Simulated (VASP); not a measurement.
Computed with PBE GGA, VASP's PBE PAW potentials (set 64) (plane waves; VASP).

VASP input:

KPOINTS:
```
k-points along high-symmetry lines
15
Line-mode
Reciprocal
  0.000000   0.000000   0.000000 ! GAMMA
  0.000000   0.500000   0.000000 ! X

  0.000000   0.500000   0.000000 ! X
  0.500000   0.500000   0.000000 ! M

  0.500000   0.500000   0.000000 ! M
  0.000000   0.000000   0.000000 ! GAMMA

  0.000000   0.000000   0.000000 ! GAMMA
  0.500000   0.500000   0.500000 ! R

  0.500000   0.500000   0.500000 ! R
  0.000000   0.500000   0.000000 ! X

  0.500000   0.500000   0.500000 ! R
  0.500000   0.500000   0.000000 ! M
```

### INCAR
```
SIGMA  =  0.05
LCHARG  =  .FALSE.
PREC  =  Accurate
NELM  =  100
ALGO  =  Normal
EDIFF  =  1E-6
LASPH  =  .TRUE.   # aspherical one-centre terms
GGA  =  PE   # PBE
ENCUT  =  500   # plane-wave cut-off (eV)
ISMEAR  =  0
ICHARG  =  11   # fixed density
LWAVE  =  .FALSE.
SYSTEM  =  BaSnO3
LMAXMIX  =  4
LREAL  =  .FALSE.   # projection in real space or not
```

POSCAR:
```
BaSnO3
1
    4.1867254719     0.0000000000     0.0000000000
    0.0000000000     4.1867254719     0.0000000000
    0.0000000000     0.0000000000     4.1867254719
Ba Sn O
1 1 3
Direct
  0.0000000000   0.0000000000   0.0000000000
  0.5000000000   0.5000000000   0.5000000000
  0.5000000000   0.0000000000   0.5000000000
  0.0000000000   0.5000000000   0.5000000000
  0.5000000000   0.5000000000   0.0000000000
```

POTCAR, in this order: Ba_sv Sn_d O (PBE.64 set). Program: vasp_std. Read from the step before: CHGCAR.

Question: What will the output report for the number of irreducible k-points (NKPTS), largest plane-wave count, number of space-group operations, FFT grid (NGX, NGY, NGZ)?

Answer: 
```
Property                                       Value
--------------------------------------  ------------
number of irreducible k-points (NKPTS)            90
largest plane-wave count                        1888
number of space-group operations                  48
FFT grid (NGX, NGY, NGZ)                32 × 32 × 32
```

The compound is BaSnO3 in the cubic perovskite structure. It was relaxed first.
